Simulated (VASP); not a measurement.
```xyz
1
Lattice="0.0000 1.8133 1.8133 1.8133 0.0000 1.8133 1.8133 1.8133 0.0000" Properties=species:S:1:pos:R:3 pbc="T T T"
Cu     0.0000     0.0000     0.0000
```

All values below come from revPBE GGA, VASP's PBE PAW potentials (set 64) (plane waves; VASP). Numerical set-up: 520 eV cut-off, 17×17×17 Γ-centred mesh, first-order Methfessel-Paxton smearing of 0.10 eV, potentials Cu.

Q: The job: Cu (fcc), 1 atom, revPBE, static run, 520 eV, 17×17×17 Γ-centred mesh. Roughly how much core time does it take on a busy server core?

A: About 10 core-seconds (one run on a shared machine, a rough figure). It had 165 irreducible k-points, 9 bands, up to 332 plane waves and 13 electronic steps.

The compound is Cu in the fcc structure. This cell is one point of a volume scan, at 0.97 of the reference volume.
